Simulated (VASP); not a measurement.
# RbGdS2 (R-3m) in VASP: a series of runs

Runs on RbGdS2. Level: PBEsol+U. Tasks: single point.

Everything below comes from runs of VASP 6.6.1. Logs are shortened: lines on timing, memory, paths and dates and some standing lists are left out, and cuts for length are marked.

### Step 1. The cell of the first run

Symmetry: R-3m, No. 166, trigonal system. Conventional cell: a = 4.142 Å, b = 4.142 Å, c = 22.553 Å, α = 90.00°, β = 90.00°, γ = 120.00°. Rb (site symmetry -3m) has 6 S at 3.29 Å and 6 Rb at 4.14 Å and 6 Gd at 4.45 Å within 4.5 Å. Gd (site symmetry -3m) has 6 S at 2.82 Å within 3.7 Å. Within 3.9 Å of S (site symmetry 3m) lie 3 Gd at 2.82 Å and 3 Rb at 3.29 Å and 3 S at 3.84 Å.

### Step 2. Single point, PBEsol+U, collinear spin, ferromagnetic start

INCAR

```
SYSTEM = RbGdS2
  ALGO = Normal
  EDIFF = 1E-6
  ENCUT = 520
  GGA = PS
  ISIF = 2
  ISMEAR = 0
  ISPIN = 2
  LASPH = .TRUE.
  LCHARG = .FALSE.
  LDAU = .TRUE.
  LDAUJ = 0 0.5 0
  LDAUL = -1 3 -1
  LDAUPRINT = 1
  LDAUTYPE = 1
  LDAUU = 0 4 0
  LMAXMIX = 6
  LORBIT = 11
  LREAL = .FALSE.
  LWAVE = .FALSE.
  MAGMOM = 0 7 0 0
  NBANDS = 32
  NELM = 150
  PREC = Accurate
  SIGMA = 0.05
```

KPOINTS

```
k-points
0
G
  5 5 5
  0 0 0
```

POSCAR

```
RbGdS2
1.0
    2.0707520200      1.1955492400      7.5176200300
   -2.0707520200      1.1955492400      7.5176200300
    0.0000000000     -2.3910984700      7.5176200300
Rb Gd S
1 1 2
Direct
    0.5000000000      0.5000000000      0.5000000000
    0.0000000000      0.0000000000      0.0000000000
    0.2667000000      0.2667000000      0.2667000000
    0.7333000000      0.7333000000      0.7333000000
```

Potentials or basis: VASP PAW PBE potentials, release 64 (Rb_sv, Gd, S).

Command:

```console
> cat potpaw_PBE.64/Rb_sv/POTCAR potpaw_PBE.64/Gd/POTCAR potpaw_PBE.64/S/POTCAR > POTCAR
> mpirun -np 1 vasp_std > vasp.out
```

OUTCAR:

```text
SYSTEM = RbGdS2
   EDIFF = 1E-6
   ENCUT = 520
   GGA = PS
   ISIF = 2
   ISMEAR = 0
   ISPIN = 2
   LASPH = .TRUE.
   LORBIT = 11
   LREAL = .FALSE.
   NELM = 150
   PREC = Accurate

 ion  position               nearest neighbor table
   1  0.500  0.500  0.500-   3 3.29   4 3.29   3 3.29   3 3.29   4 3.29   4 3.29   2 4.45   2 4.45
                             2 4.45   2 4.45   2 4.45   2 4.45
   2  0.000  0.000  0.000-   4 2.82   3 2.82   4 2.82   4 2.82   3 2.82   3 2.82   1 4.45   1 4.45
                             1 4.45   1 4.45   1 4.45   1 4.45
   3  0.267  0.267  0.267-   2 2.82   2 2.82   2 2.82   1 3.29   1 3.29   1 3.29
   4  0.733  0.733  0.733-   2 2.82   2 2.82   2 2.82   1 3.29   1 3.29   1 3.29

  LATTYP: Found a trigonal (rhomboedric) cell.
 ALAT       =     7.8887237770
 COS(alpha) =     0.8621925539

  Lattice vectors:

 A1 = (   2.0707520200,   1.1955492400,   7.5176200300)
 A2 = (  -2.0707520200,   1.1955492400,   7.5176200300)
 A3 = (   0.0000000000,  -2.3910984700,   7.5176200300)

Analysis of symmetry for initial positions (statically):
=====================================================================
 Subroutine PRICEL returns:
 Original cell was already a primitive cell.

 Routine SETGRP: Setting up the symmetry group for a
 trigonal (rhombohedral) supercell.

 Subroutine GETGRP returns: Found 12 space group operations
 (whereof 12 operations were pure point group operations)
 out of a pool of 12 trial point group operations.

The static configuration has the point symmetry D_3d.

Analysis of symmetry for dynamics (positions and initial velocities):
=====================================================================
 Subroutine PRICEL returns:
 Original cell was already a primitive cell.

 Routine SETGRP: Setting up the symmetry group for a
 trigonal (rhombohedral) supercell.

 Subroutine GETGRP returns: Found 12 space group operations
 (whereof 12 operations were pure point group operations)
 out of a pool of 12 trial point group operations.

The dynamic configuration has the point symmetry D_3d.

Analysis of structural, dynamic, and magnetic symmetry:
=====================================================================
[... 188 lines left out ...]
  o =  0.9913  v =  0.0000 -0.9480 -0.0000 -0.0000 -0.3183 -0.0000  0.0000  0.0000  0.0000  0.0000  0.0000  0.0000  0.0000  0.0000      0.0000  0.0000  0.0000  0.0000  0.0000  0.0000  0.0000  0.0000  0.0000  0.0000  0.0000  0.0000  0.0000  0.0000
  o =  0.9922  v = -0.7780 -0.0000 -0.0000  0.6283 -0.0000 -0.0000  0.0000  0.0000  0.0000  0.0000  0.0000  0.0000  0.0000  0.0000      0.0000  0.0000  0.0000  0.0000  0.0000  0.0000  0.0000  0.0000  0.0000  0.0000  0.0000  0.0000  0.0000  0.0000

 number of electron      38.9999997 magnetization       6.9999996

 Free energy of the ion-electron system (eV)
  ---------------------------------------------------
  ext. energy  EPLUGINS =         0.00000000
  ---------------------------------------------------
  free energy    TOTEN  =       -29.05392078 eV

  energy without entropy =      -29.05392078  energy(sigma->0) =      -29.05392078

 E-fermi :   1.8629     XC(G=0):  -9.1383

 val. band max:        1.5390217150   @ k =   0.0000   0.0000   0.0000
 cond. band min:       3.5967927151   @ k =  -0.4000  -0.4000   0.2000
 fundamental gap:      2.0577710001
 Fermi energy:         1.8628840494

 spin component 1

 k-point     1 :       0.0000    0.0000    0.0000
  band No.  band energies     occupation
      1     -42.6089      1.00000
      2     -24.0341      1.00000
      3     -20.0153      1.00000
      4     -19.8586      1.00000
      5     -19.8586      1.00000
      6      -9.6738      1.00000
[... 635 lines left out ...]
     30       7.5015      0.00000
     31       8.3704      0.00000
 Fermi energy:         1.8628840494

 spin component 2

 k-point     1 :       0.0000    0.0000    0.0000
  band No.  band energies     occupation
      1     -39.4760      1.00000
      2     -24.0352      1.00000
      3     -17.8559      1.00000
      4     -17.6393      1.00000
      5     -17.6393      1.00000
      6      -9.6633      1.00000
[... 635 lines left out ...]
     30       7.7009      0.00000
     31       8.6207      0.00000
 [bands above 31 left out]

------------------------ aborting loop because EDIFF is reached ----------------------------------------

  FORCE on cell =-STRESS in cart. coord.  units (eV):
  Direction    XX          YY          ZZ          XY          YZ          ZX
  --------------------------------------------------------------------------------------
  -------------------------------------------------------------------------------------
  Total       -1.6539020     -1.6539020     -0.8444139      0.0000000     -0.0000000      0.0000000
  in kB      -23.7297512    -23.7297513    -12.1154291      0.0000000     -0.0000000      0.0000000
  external PRESSURE =     -19.8583105 kB  Pullay stress =       0.0000000 kB

 VOLUME and BASIS-vectors are now :
 -----------------------------------------------------------------------------
  energy-cutoff  :      520.00
  volume of cell :      111.67
      direct lattice vectors                 reciprocal lattice vectors
     2.070752020  1.195549240  7.517620030     0.241458173  0.139405941  0.044340274
    -2.070752020  1.195549240  7.517620030    -0.241458173  0.139405941  0.044340274
     0.000000000 -2.391098470  7.517620030     0.000000000 -0.278811883  0.044340274

 POSITION                                       TOTAL-FORCE (eV/Angst)
 -----------------------------------------------------------------------------------
      0.00000      0.00000     11.27643         0.000000     -0.000000      0.000000
      0.00000      0.00000      0.00000         0.000000     -0.000000     -0.000000
      0.00000      0.00000      6.01485         0.000000      0.000000      0.403978
      0.00000      0.00000     16.53801         0.000000     -0.000000     -0.403978
 -----------------------------------------------------------------------------------
    total drift:                                0.000000      0.000000      0.000000

  FREE ENERGIE OF THE ION-ELECTRON SYSTEM (eV)
  ---------------------------------------------------
  free  energy   TOTEN  =       -29.0539207828 eV

  energy  without entropy=      -29.0539207828  energy(sigma->0) =      -29.05392078

 total charge

# of ion       s       p       d       f       tot
--------------------------------------------------
    1        1.942   5.347   0.036   0.000   7.326
    2        2.026   5.617   0.447   6.980  15.070
    3        1.316   2.420   0.000   0.000   3.736
    4        1.316   2.420   0.000   0.000   3.736
--------------------------------------------------
tot          6.600  15.804   0.483   6.980  29.867

 magnetization (x)

# of ion       s       p       d       f       tot
--------------------------------------------------
    1       -0.000  -0.001  -0.000   0.000  -0.001
    2       -0.004  -0.076   0.049   6.878   6.848
    3       -0.002  -0.025   0.000   0.000  -0.027
    4       -0.002  -0.025   0.000   0.000  -0.027
--------------------------------------------------
tot         -0.008  -0.126   0.049   6.878   6.793
```

OSZICAR:

```text
N       E                     dE             d eps       ncg     rms          rms(c)
DAV:   1     0.286301432093E+03    0.28630E+03   -0.14925E+04  3616   0.490E+03
DAV:   2     0.171133153696E+02   -0.26919E+03   -0.23991E+03  3944   0.646E+02
DAV:   3    -0.223585101352E+02   -0.39472E+02   -0.39008E+02  3976   0.135E+02
[... 15 lines left out ...]
DAV:  19    -0.290539144256E+02    0.15424E-04   -0.47361E-04  4248   0.230E-01    0.599E-01
DAV:  20    -0.290539261013E+02   -0.11676E-04   -0.43660E-05  4128   0.113E-01    0.778E-01
DAV:  21    -0.290539183868E+02    0.77145E-05   -0.22443E-05  3824   0.795E-02    0.230E-01
DAV:  22    -0.290539211626E+02   -0.27758E-05   -0.79669E-06  3648   0.410E-02    0.249E-01
DAV:  23    -0.290539207828E+02    0.37981E-06   -0.42620E-06  3360   0.284E-02
   1 F= -.29053921E+02 E0= -.29053921E+02  d E =-.135764E-21  mag=     7.0000
```

Run time: 9.2 min. Hardware: 1 thread of AMD EPYC 9R45 (Zen 5), shared host; peak memory 0.7 GiB.

Results:

- Free energy: -29.0539 eV
- Pressure: -2.0 GPa
- Largest force: 0.404 eV/Å
- Band gap on the k mesh: 2.06 eV (least direct gap 2.57 eV)
- Net moment: 7.00 μB per cell
- Site moments: Rb -0.00; Gd +6.85; S -0.03 μB
- Valence electrons inside the program's atomic spheres: Rb 7.33; Gd 15.07; S 3.74

Forces in eV/Å, atoms in the order of the input:
```
Rb   0.000  0.000  0.000
Gd   0.000  0.000  0.000
S    0.000  0.000  0.404
S    0.000  0.000 -0.404
```

Stress tensor (GPa, compression positive):
```
-2.37  0.00  0.00
 0.00 -2.37  0.00
 0.00  0.00 -1.21
```

Eigenvalues of the final occupation matrices:
```
    site  spin  trace                         eigenvalues
site 2 f     1   6.94  0.99 0.99 0.99 0.99 0.99 0.99 0.99
site 2 f     2   0.05  0.00 0.00 0.00 0.00 0.01 0.01 0.02
```

Caveat: the PAW data sets were made with another functional, which shifts forces and pressure a little; spin-orbit coupling is left out, which moves the levels of the heavy elements; a cell with one magnetic atom can't hold antiferromagnetic order, which such compounds often take.

### Step 3. Single point, PBEsol+U, collinear spin, ferromagnetic start

INCAR

```
PREC     = Accurate       # precision mode
ENCUT    = 520            # plane-wave cutoff, eV
EDIFF    = 1E-6           # SCF threshold, eV
ISMEAR   = 0              # smearing method
SIGMA    = 0.05           # smearing width, eV
LREAL    = F              # projectors in reciprocal space
LASPH    = T              # aspherical terms in the spheres
NELM     = 150            # most SCF steps
ALGO     = Normal         # electronic algorithm
ISIF     = 2              # what is computed and relaxed
LWAVE    = F              # write WAVECAR
LCHARG   = F              # write CHGCAR
ISPIN    = 2              # spin polarisation
MAGMOM   = 0 7.67 -0.03 -0.03 # initial moments
LORBIT   = 11             # projections on sites
LMAXMIX  = 6              # l up to which the mixer works
LDAU     = T              # DFT+U
LDAUTYPE = 1            
LDAUL    = -1 3 -1        # shell
LDAUU    = 0 4 0          # U, eV
LDAUJ    = 0 0.5 0      
LDAUPRINT= 1            
GGA      = PS             # functional
NBANDS   = 32             # bands
```

KPOINTS

```
regular mesh
0
Gamma
  5 5 5
```

POSCAR is that of step 2.

Potentials or basis: VASP PAW PBE potentials, release 64 (Rb_sv, Gd, S).

Command:

```console
> cat potpaw_PBE.64/Rb_sv/POTCAR potpaw_PBE.64/Gd/POTCAR potpaw_PBE.64/S/POTCAR > POTCAR
> mpirun -np 1 vasp_std > vasp.out
```

Wall time 8.1 min (1 thread of AMD EPYC 9R45 (Zen 5), shared host); peak memory 0.7 GiB.

Results (log left out):

```
Free energy                                           : -29.0539 eV
Pressure                                              : -2.0 GPa
Largest force                                         : 0.404 eV/Å
Band gap on the k mesh                                : 2.06 eV (least direct gap 2.57 eV)
Net moment                                            : 7.00 μB per cell
Site moments                                          : Rb -0.00; Gd +6.85; S -0.03 μB
Valence electrons inside the program's atomic spheres : Rb 7.33; Gd 15.07; S 3.74
```

Forces on the atoms (eV/Å):
```
Rb   0.000  0.000  0.000
Gd   0.000  0.000  0.000
S    0.000  0.000  0.404
S    0.000  0.000 -0.404
```

Stress tensor (GPa, compression positive):
```
-2.40  0.00  0.00
 0.00 -2.40  0.00
 0.00  0.00 -1.23
```

Levels at points of the mesh, in eV from the valence-band top:
Spin up:
```csv
k point,band 21,band 22,band 23,band 24,band 25,band 26
"(0.00, 0.00, 0.00)",-0.15,0.00,0.00,3.11,3.11,3.33
```
Spin down:
```csv
k point,band 14,band 15,band 16,band 17,band 18,band 19
"(0.00, 0.00, 0.00)",-0.37,-0.20,-0.20,3.16,3.26,3.26
```

Eigenvalues of the final occupation matrices:
| site | spin | trace | eigenvalues |
| --- | --- | --- | --- |
| site 2 f | 1 | 6.94 | 0.99 0.99 0.99 0.99 0.99 0.99 0.99 |
| site 2 f | 2 | 0.05 | 0.00 0.00 0.00 0.00 0.01 0.01 0.02 |

Caveat: the PAW data sets were made with another functional, which shifts forces and pressure a little; spin-orbit coupling is left out, which moves the levels of the heavy elements; a cell with one magnetic atom can't hold antiferromagnetic order, which such compounds often take.
